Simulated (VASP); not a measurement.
LaP, 2 atoms in the cell. It takes space group Fm-3m (No. 225, cubic). Conventional cell: a = 6.045 Å, b = 6.045 Å, c = 6.045 Å, α = 90.00°, β = 90.00°, γ = 90.00°. La (site symmetry m-3m) has 6 P at 3.02 Å as nearest neighbours. P (site symmetry m-3m) has 6 La at 3.02 Å as nearest neighbours. The cell comes from a database or a generator and needn't be the stable form of this composition.

```yaml
Program: VASP 6.6.1
Task: relaxation of cell and atoms
Functional: PBE
Potentials_or_basis: VASP PAW PBE potentials, release 64 (La, P)
Cutoff: 600 eV
k_mesh: 10 × 10 × 10
Occupations: gaussian, width 0.05 eV
Spin: no spin polarisation
Dipole_correction: no
Further_INCAR_settings: ALGO = Normal; EDIFF = 1e-06; IBRION = 2; EDIFFG = -0.005; NSW = 100; ISIF = 3
```

Potentials or basis: VASP PAW PBE potentials, release 64 (La, P).

Launch:

```bash
$ cat potpaw_PBE.64/La/POTCAR potpaw_PBE.64/P/POTCAR > POTCAR
$ mpirun -np 1 vasp_std > vasp.out
```

Hardware: 1 thread of AMD EPYC 7R43 64-Core Processor (Zen 3), on a shared host.

**Question.** How long does it take, and how much memory?

**Answer.** Run time: 2 min on 1 thread of AMD EPYC 7R43 64-Core Processor (Zen 3) (shared host), peak memory 0.21 GiB. Counts: scf iterations 25, k points 47, ion steps 3.
